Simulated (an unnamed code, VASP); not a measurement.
# Two plane-wave programs on YSi3O6

```
CELL_PARAMETERS angstrom
3.85520 2.70503 0.00000
3.85520 -2.70503 0.00000
1.89869 0.00000 -6.79118
ATOMIC_POSITIONS crystal
Si 0.70900 0.29100 0.50000
Si 0.30800 0.19600 0.30600
Si 0.80400 0.69200 0.69400
Y 0.00000 0.00000 0.00000
O 0.39500 0.31300 0.45100
O 0.68700 0.60500 0.54900
O 0.49800 0.08600 0.12400
O 0.91400 0.50200 0.87600
O 0.79300 0.02300 0.68400
O 0.97700 0.20700 0.31600
```

The cell was built by a generator and needn't be a form met in nature.

Alike in both runs: task single point; functional PBE; k mesh 4 × 4 × 3; occupations fermi-dirac, width 0.0424 eV; no spin polarisation.

|  | VASP | unnamed code |
| --- | --- | --- |
| version | VASP 6.6.1 | unnamed code |
| potentials or method | VASP PAW PBE potentials, release 64 (Si, Y_sv, O) | PAW plane waves |
| plane-wave cutoff (eV) | 520 | 420 |
| valence electrons in the cell | 59 | 59 |

|  | VASP | unnamed code | unnamed code less VASP |
| --- | --- | --- | --- |
| gap on the k mesh at the Fermi level (eV) | none | none | - |
| rms of the force components (eV/Å) | 2.968 | 2.969 | +0.0004 |

Atom by atom the forces differ by 0.045 eV/Å (rms over components). A gap of «none» marks a metal or a gap that the smearing closes.

Caveats: an odd number of electrons without spin polarisation forces a metal; a magnetic or distorted state may lie lower.
